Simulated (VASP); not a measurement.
All values below come from LDA (Ceperley-Alder, Perdew-Zunger), VASP's LDA PAW potentials (set 64) (plane waves; VASP 6.6.1).

Gaps are without spin-orbit coupling.

```yaml
volume_per_atom: 8.91 Å^3/atom
band gap (over mesh and band path): 5.14 eV
smallest direct gap (over mesh and band path): 5.14 eV
```

Which relaxed crystal gives these values?
(A) ZrO2, Fm-3m (225)
(B) MgO, Fm-3m (225)
(C) PbI2, P6_3mc (186)
(D) MgSe, Fm-3m (225)

B, MgO, Fm-3m (225)
